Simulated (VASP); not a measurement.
# In2WSe3 (P-4m2) in VASP: further runs

One crystal, In2WSe3, is run at these levels: PBE; tasks: relaxation of cell and atoms.

Everything below comes from runs of VASP 6.6.1. Logs are shortened: lines on timing, memory, paths and dates and some standing lists are left out, and cuts for length are marked.

## (1) Starting point

The structure is tetragonal, space group P-4m2 (No. 115). Conventional cell: a = 4.127 Å, b = 4.127 Å, c = 9.092 Å, α = 90.00°, β = 90.00°, γ = 90.00°. Around In (site symmetry 2mm) lie 7 Se at 3.10 to 3.20 Å and 2 W at 3.20 Å. Around W (site symmetry -4m2) lie 4 Se at 2.92 Å and 4 In at 3.20 Å. Se (site symmetry 2mm) is surrounded by 5 In at 3.10 to 3.16 Å. Se (site symmetry -4m2) has 4 W at 2.92 Å and 4 In at 3.20 Å as nearest neighbours.

The cell was built by a generator and needn't be a form met in nature.

## (2) Relaxation of cell and atoms, PBE

Contents of INCAR:

```
ALGO = Fast
EDIFF = 1E-4
EDIFFG = -0.08
ENCUT = 520
GGA = PE
IBRION = 2
ISIF = 3
ISMEAR = 0
KPAR = 2
LASPH = T
LCHARG = F
LREAL = F
LWAVE = F
NELM = 60
NSW = 24
PREC = Normal
SIGMA = 0.15
```

Contents of KPOINTS:

```
k-points
0
Gamma
  4 4 2
```

Contents of POSCAR:

```
In2WSe3
1.0
    4.1270203400      0.0000000000      0.0000000000
    0.0000000000      4.1270203400      0.0000000000
    0.0000000000      0.0000000000      9.0922132800
In W Se
2 1 3
Direct
    0.0000000000      0.5000000000      0.7315000300
    0.5000000000      0.0000000000      0.2684999700
    0.0000000000      0.0000000000      0.0000000000
    0.0000000000      0.5000000000      0.3835000100
    0.5000000000      0.0000000000      0.6164999900
    0.5000000000      0.5000000000      0.0000000000
```

Potentials or basis: VASP PAW PBE potentials, release 64 (In_d, W_sv, Se).

Started as:

```console
$ cat potpaw_PBE.64/In_d/POTCAR potpaw_PBE.64/W_sv/POTCAR potpaw_PBE.64/Se/POTCAR > POTCAR
$ mpirun -np 2 vasp_std > vasp.out
```

OUTCAR:

```text
EDIFF = 1E-4
   EDIFFG = -0.08
   ENCUT = 520
   GGA = PE
   IBRION = 2
   ISIF = 3
   ISMEAR = 0
   LASPH = T
   LREAL = F
   NELM = 60
   NSW = 24
   PREC = Normal

 ion  position               nearest neighbor table
   1  0.000  0.500  0.732-   5 3.10   5 3.10   5 3.10   5 3.10   4 3.16   3 3.20   6 3.20   6 3.20
                             3 3.20
   2  0.500  0.000  0.268-   4 3.10   4 3.10   4 3.10   4 3.10   5 3.16   6 3.20   3 3.20   6 3.20
                             3 3.20
   3  0.000  0.000  0.000-   6 2.92   6 2.92   6 2.92   6 2.92   2 3.20   2 3.20   1 3.20   1 3.20

   4  0.000  0.500  0.384-   2 3.10   2 3.10   2 3.10   2 3.10   1 3.16
   5  0.500  0.000  0.616-   1 3.10   1 3.10   1 3.10   1 3.10   2 3.16
   6  0.500  0.500  0.000-   3 2.92   3 2.92   3 2.92   3 2.92   2 3.20   1 3.20   1 3.20   2 3.20

  LATTYP: Found a simple tetragonal cell.
 ALAT       =     4.1270203400
 C/A-ratio  =     2.2030938864

  Lattice vectors:

 A1 = (   4.1270203400,   0.0000000000,   0.0000000000)
 A2 = (   0.0000000000,   4.1270203400,   0.0000000000)
 A3 = (   0.0000000000,   0.0000000000,   9.0922132800)

Analysis of symmetry for initial positions (statically):
=====================================================================
 Subroutine PRICEL returns:
 Original cell was already a primitive cell.

 Routine SETGRP: Setting up the symmetry group for a
 simple tetragonal supercell.

 Subroutine GETGRP returns: Found  8 space group operations
 (whereof  8 operations were pure point group operations)
 out of a pool of 16 trial point group operations.

The static configuration has the point symmetry D_2d.

Analysis of symmetry for dynamics (positions and initial velocities):
=====================================================================
 Subroutine PRICEL returns:
 Original cell was already a primitive cell.

 Routine SETGRP: Setting up the symmetry group for a
 simple tetragonal supercell.

 Subroutine GETGRP returns: Found  8 space group operations
 (whereof  8 operations were pure point group operations)
 out of a pool of 16 trial point group operations.

The dynamic configuration has the point symmetry D_2d.

 Subroutine INISYM returns: Found  8 space group operations
 (whereof  8 operations are pure point group operations),
 and found     1 'primitive' translations

----------------------------------------------------------------------------------------

                                     Primitive cell

  volume of cell :     154.8613

  direct lattice vectors                    reciprocal lattice vectors
     4.127020340  0.000000000  0.000000000     0.242305566  0.000000000  0.000000000
     0.000000000  4.127020340  0.000000000     0.000000000  0.242305566  0.000000000
     0.000000000  0.000000000  9.092213280     0.000000000  0.000000000  0.109984222

  length of vectors
     4.127020340  4.127020340  9.092213280     0.242305566  0.242305566  0.109984222

  position of ions in fractional coordinates (direct lattice)
     0.000000000  0.500000000  0.731500030
     0.500000000  0.000000000  0.268499970
     0.000000000  0.000000000  0.000000000
     0.000000000  0.500000000  0.383500010
     0.500000000  0.000000000  0.616499990
     0.500000000  0.500000000  0.000000000

  ion indices of the primitive-cell ions
   primitive index   ion index
                 1           1
                 2           2
                 3           3
                 4           4
                 5           5
                 6           6

----------------------------------------------------------------------------------------

 KPOINTS: k-points

Automatic generation of k-mesh.
 Grid dimensions read from file:
 generate k-points for:    4    4    2

 Generating k-lattice:

  Cartesian coordinates                     Fractional coordinates (reciprocal lattice)
     0.060576392  0.000000000  0.000000000     0.250000000  0.000000000  0.000000000
     0.000000000  0.060576392  0.000000000     0.000000000  0.250000000  0.000000000
     0.000000000  0.000000000  0.054992111     0.000000000  0.000000000  0.500000000

  Length of vectors
     0.060576392  0.060576392  0.054992111

  Shift w.r.t. Gamma in fractional coordinates (k-lattice)
     0.000000000  0.000000000  0.000000000

 Subroutine IBZKPT returns following result:
 ===========================================

 Found     12 irreducible k-points:

 Following reciprocal coordinates:
            Coordinates               Weight
  0.000000  0.000000  0.000000      1.000000
  0.250000  0.000000  0.000000      4.000000
  0.500000  0.000000  0.000000      2.000000
  0.250000  0.250000  0.000000      4.000000
  0.500000  0.250000  0.000000      4.000000
  0.500000  0.500000  0.000000      1.000000
  0.000000  0.000000  0.500000      1.000000
  0.250000  0.000000  0.500000      4.000000
  0.500000  0.000000  0.500000      2.000000
  0.250000  0.250000  0.500000      4.000000
  0.500000  0.250000  0.500000      4.000000
  0.500000  0.500000  0.500000      1.000000
   k-points           NKPTS =     12   k-points in BZ     NKDIM =     12   number of bands    NBANDS=     34
   number of dos      NEDOS =    301   number of ions     NIONS =      6
   total plane-waves  NPLWV =  31104
   dimension x,y,z NGX =    24 NGY =   24 NGZ =   54
   dimension x,y,z NGXF=    48 NGYF=   48 NGZF=  108
   ions per type =               2   1   3
   NGX,Y,Z   is equivalent  to a cutoff of   9.67,  9.67,  9.87 a.u.
   NGXF,Y,Z  is equivalent  to a cutoff of  19.34, 19.34, 19.75 a.u.
 SYSTEM =  unknown system
   PREC   = normal    normal or accurate (medium, high low for compatibility)
   ISTART =      0    job   : 0-new  1-cont  2-samecut
   ICHARG =      2    charge: 1-file 2-atom 10-const
   ISPIN  =      1    spin polarized calculation?
   LNONCOLLINEAR =      F non collinear calculations
   LSORBIT =      F    spin-orbit coupling
   LASPH  =      T    aspherical Exc in radial PAW
   ENCUT  =  520.0 eV  38.22 Ry    6.18 a.u.   7.67  7.67 16.91*2*pi/ulx,y,z
   NELM   =     60;   NELMIN=  2; NELMDL= -5     # of ELM steps
   EDIFF  = 0.1E-03   stopping-criterion for ELM
   LREAL  =      F    real-space projection
   EDIFFG = -.8E-01   stopping-criterion for IOM
   NSW    =     24    number of steps for IOM
   IBRION =      2    ionic relax: 0-MD 1-quasi-New 2-CG
   NFREE  =      1    steps in history (QN), initial steepest desc. (CG)
   ISIF   =      3    stress and relaxation
   ISYM   =      2    0-nonsym 1-usesym 2-fastsym
   POTIM  = 0.5000    time-step for ionic-motion
   TEBEG  =    0.0;   TEEND  =   0.0 temperature during run
   PSTRESS=    0.0 pullay stress
   NELECT =      58.0000    total number of electrons
   NUPDOWN=      -1.0000    fix difference up-down
   EMIN   =  10.00;   EMAX   =-10.00  energy-range for DOS
   EFERMI =   0.00;   METHOD = LEGACY
   ISMEAR =     0;   SIGMA  =   0.15  broadening in eV -4-tet -1-fermi 0-gaus
   EFERMI_NEDOS =   21; number of points for ismear=-14 and -15
   IALGO  =     68    algorithm
   IMIX   =      4    mixing-type and parameters
     AMIX     =   0.40;   BMIX     =  1.00
     AMIX_MAG =   1.60;   BMIX_MAG =  1.00
  volume/ion in A,a.u.               =      25.81       174.18
  Fermi-wavevector in a.u.,A,eV,Ry     =   1.180058  2.229986 18.946603  1.392536
  Thomas-Fermi vector in A             =   2.316357
   LORBIT       =      0    0 simple, 1 ext, 2 COOP (PROOUT), +10 PAW based schemes
   GGA     = PE    functional components
   LHFCALC =     F    Hartree Fock is set to
   AEXX    =    0.0000 exact exchange contribution
   IVDW    =     0    specifies the selected vdW correction
   LEPSILON=     F    determine dielectric tensor
   LRPA    =     F    only Hartree local field effects (RPA)
 conjugate gradient relaxation of ions
 non-spin polarized calculation
 RMM-DIIS sequential band-by-band and
 Gauss-broadening in eV      SIGMA  =   0.15
  energy-cutoff  :      520.00
  volume of cell :      154.86
 maximum number of plane-waves:      4194
   NGX = 15   NGY = 15   NGZ = 33

--------------------------------------- Ionic step        1  -------------------------------------------

 number of electron      57.9999913 magnetization

 Free energy of the ion-electron system (eV)
  ---------------------------------------------------
  ext. energy  EPLUGINS =         0.00000000
  ---------------------------------------------------
  free energy    TOTEN  =       -25.12655907 eV

  energy without entropy =      -24.98308087  energy(sigma->0) =      -25.05481997

 E-fermi :   4.8237     XC(G=0):  -9.9221

 val. band max:        4.8215205483   @ k =   0.2500   0.2500   0.5000
 cond. band min:       4.8480450050   @ k =   0.5000   0.5000   0.0000
 fundamental gap:      0.0265244567
 Fermi energy:         4.8237457336

 k-point     1 :       0.0000    0.0000    0.0000
  band No.  band energies     occupation
      1     -69.8244      2.00000
      2     -34.0180      2.00000
      3     -34.0180      2.00000
      4     -33.8019      2.00000
      5      -9.4465      2.00000
      6      -9.4453      2.00000
[... 546 lines left out ...]
  FREE ENERGIE OF THE ION-ELECTRON SYSTEM (eV)
  ---------------------------------------------------
  free  energy   TOTEN  =       -26.1905456022 eV

  energy  without entropy=      -26.0868530329  energy(sigma->0) =      -26.13869932

[... ionic steps 4 to 21 ...]

--------------------------------------- Ionic step       22  -------------------------------------------

 number of electron      57.9999967 magnetization

------------------------ aborting loop because EDIFF is reached ----------------------------------------

  FORCE on cell =-STRESS in cart. coord.  units (eV):
  Direction    XX          YY          ZZ          XY          YZ          ZX
  --------------------------------------------------------------------------------------
  -------------------------------------------------------------------------------------
  Total       -0.4199811     -0.4199811     -0.3212946      0.0000000      0.0000000      0.0000000
  in kB       -4.7827966     -4.7827966     -3.6589430      0.0000000      0.0000000      0.0000000
  external PRESSURE =      -4.4081787 kB  Pullay stress =       0.0000000 kB
[... 65 lines left out ...]
  energy  without entropy=      -26.5657047373  energy(sigma->0) =      -26.60533137

--------------------------------------- Ionic step       24  -------------------------------------------

 number of electron      57.9999996 magnetization

 Free energy of the ion-electron system (eV)
  ---------------------------------------------------
  ext. energy  EPLUGINS =         0.00000000
  ---------------------------------------------------
  free energy    TOTEN  =       -26.64691685 eV

  energy without entropy =      -26.56907506  energy(sigma->0) =      -26.60799596

 E-fermi :   6.0483     XC(G=0): -10.2409

 val. band max:        6.0346273856   @ k =   0.2500   0.2500   0.0000
 cond. band min:       6.1215932639   @ k =   0.2500   0.0000   0.0000
 fundamental gap:      0.0869658783
 Fermi energy:         6.0483128922

 k-point     1 :       0.0000    0.0000    0.0000
  band No.  band energies     occupation
      1     -68.5126      2.00000
      2     -32.8982      2.00000
      3     -32.8982      2.00000
      4     -32.3461      2.00000
      5      -9.4576      2.00000
      6      -8.6446      2.00000
[... 466 lines left out ...]
  FREE ENERGIE OF THE ION-ELECTRON SYSTEM (eV)
  ---------------------------------------------------
  free  energy   TOTEN  =       -26.6469168542 eV

  energy  without entropy=      -26.5690750612  energy(sigma->0) =      -26.60799596

 reached required accuracy - stopping structural energy minimisation
```

Run time: 2.7 min. Hardware: 2 MPI ranks of Intel Xeon 6975P-C (Granite Rapids), shared host; peak memory 0.22 GiB.

Results:

| Item | Value |
| --- | --- |
| Free energy | -26.6469 eV |
| Relaxed volume | 23.41 Å³/atom |
| Relaxed cell | a = 3.678 Å, b = 3.678 Å, c = 10.383 Å, α = 90.00°, β = 90.00°, γ = 90.00° |
| Space group after relaxing (to 0.05 Å) | P-4m2 (No. 115) |
| Energy gained by relaxing | 253.4 meV/atom |
| Ionic steps | 24 |
| Pressure after relaxing | -0.2 GPa |
| Largest force after relaxing | 0.057 eV/Å |
| Band gap on the k mesh | none (metal or under the smearing width) |

Forces in eV/Å, atoms in the order of the input:
```
In   0.000  0.000  0.057
In   0.000  0.000 -0.057
W    0.000  0.000  0.000
Se   0.000  0.000 -0.017
Se   0.000  0.000  0.017
Se   0.000  0.000  0.000
```

The path:
```csv
step,energy change (eV),largest force (eV/Å),pressure (GPa),volume (Å³)
1,0.0000,0.5861,-9.09,154.86
2,-1.0304,0.4981,3.81,124.20
3,-1.0640,0.5568,1.08,127.71
4,-1.0627,0.5197,1.98,127.20
5,-1.2547,0.2738,2.73,127.12
6,-1.3044,0.2123,4.15,126.90
7,-1.4037,0.2198,-1.28,136.89
8,-1.4070,0.1851,-0.44,135.16
9,-1.4070,0.2033,-0.51,135.33
10,-1.4278,0.2214,-0.25,135.88
11,-1.4489,0.3803,0.59,137.36
12,-1.4503,0.3849,0.27,137.02
13,-1.4695,0.2457,-0.19,138.64
14,-1.4812,0.1744,-1.03,140.80
15,-1.4957,0.1560,-0.99,139.86
16,-1.4830,0.0968,1.91,137.01
17,-1.5011,0.1307,0.50,138.72
18,-1.5089,0.1554,1.00,138.98
19,-1.5094,0.1599,0.34,139.02
20,-1.5101,0.1645,0.57,139.10
21,-1.5135,0.1780,-0.38,140.67
22,-1.5135,0.1789,-0.44,140.69
23,-1.5184,0.1058,-0.44,140.59
24,-1.5204,0.0575,-0.23,140.49
```

Final structure:
```
In W Se
1.0
     3.67829    0.00000    0.00000
     0.00000    3.67829    0.00000
     0.00000    0.00000   10.38347
In W Se
2 1 3
Direct
  0.00000 0.50000 0.74359
  0.50000 0.00000 0.25641
  0.00000 0.00000 0.00000
  0.00000 0.50000 0.35799
  0.50000 0.00000 0.64201
  0.50000 0.50000 0.00000
```

Caveat: the k mesh is coarse (spacing up to 0.38 Å⁻¹), so the values aren't converged; this functional lacks dispersion, which binds the layers, so the pressure and a relaxed spacing across them are unreliable; the relaxation stopped at a loose force limit of 0.08 eV/Å, so its end isn't a converged minimum. The run has no spin-orbit coupling, so splittings on W are missing.

## (3) Relaxation of cell and atoms, PBE

This run uses another cell than the first one, of 24.49 Å³/atom, 0.949 times its volume.

INCAR is that of step 2.

Contents of KPOINTS:

```
k-points
0
Gamma
  3 3 4
```

Contents of POSCAR:

```
In2WSe3
1.0
    6.6384879700      0.0000000000      0.0000000000
   -3.3192439800      5.7490992200      0.0000000000
    0.0000000000      0.0000000000      3.8504682900
In W Se
2 1 3
Direct
    0.6666666700      0.3333333300      0.5000000000
    0.3333333300      0.6666666700      0.5000000000
    0.0000000000      0.0000000000      0.5000000000
    0.0000000000      0.5000000000      0.0000000000
    0.5000000000      0.5000000000      0.0000000000
    0.5000000000      0.0000000000      0.0000000000
```

Potentials or basis: VASP PAW PBE potentials, release 64 (In_d, W_sv, Se).

Started as:

```console
$ cat potpaw_PBE.64/In_d/POTCAR potpaw_PBE.64/W_sv/POTCAR potpaw_PBE.64/Se/POTCAR > POTCAR
$ mpirun -np 2 vasp_std > vasp.out
```

Run time: 63 s. Hardware: 2 MPI ranks of Intel Xeon 6975P-C (Granite Rapids), shared host; peak memory 0.22 GiB.

It converged, with:

| Property | Result |
| --- | --- |
| Free energy | -21.1213 eV |
| Relaxed volume | 26.84 Å³/atom |
| Relaxed cell | a = 7.181 Å, b = 7.181 Å, c = 3.606 Å, α = 90.00°, β = 90.00°, γ = 120.00° |
| Space group after relaxing (to 0.05 Å) | P6/mmm (No. 191) |
| Energy gained by relaxing | 79.9 meV/atom |
| Ionic steps | 7 |
| Pressure after relaxing | 0.2 GPa |
| Band gap on the k mesh | none (metal or under the smearing width) |

Stress tensor (GPa, compression positive):
```
0.18 0.00 0.00
0.00 0.18 0.00
0.00 0.00 0.09
```

The path:
```
step  energy change (eV)  largest force (eV/Å)  pressure (GPa)  volume (Å³)
   1              0.0000                0.0000            3.54       146.95
   2             -0.2549                0.0000           -0.34       158.68
   3             -0.2851                0.0000           -1.94       165.39
   4             -0.4533                0.0000           -1.32       166.07
   5             -0.4625                0.0000           -1.09       166.16
   6             -0.4625                0.0000           -1.18       166.15
   7             -0.4796                0.0000            0.15       161.04
```

Final structure:
```
In W Se
1.0
     7.18139    0.00000    0.00000
    -3.59069    6.21926    0.00000
     0.00000    0.00000    3.60563
In W Se
2 1 3
Direct
  0.66667 0.33333 0.50000
  0.33333 0.66667 0.50000
  0.00000 0.00000 0.50000
  0.00000 0.50000 0.00000
  0.50000 0.50000 0.00000
  0.50000 0.00000 0.00000
```

Levels at points of the mesh, in eV from the Fermi level:
```csv
k point,band 26,band 27,band 28,band 29,band 30,band 31,band 32,band 33
"(0.00, 0.00, 0.00)",-0.77,-0.48,-0.48,-0.39,-0.31,-0.31,0.64,0.64
"(0.00, 0.00, 0.50)",-0.63,-0.19,-0.15,0.13,0.13,0.33,0.33,1.26
```

Caveat: the k mesh is coarse (spacing up to 0.41 Å⁻¹), so the values aren't converged; the relaxation stopped at a loose force limit of 0.08 eV/Å, so its end isn't a converged minimum.

(Part 1 of 2 ends here.)
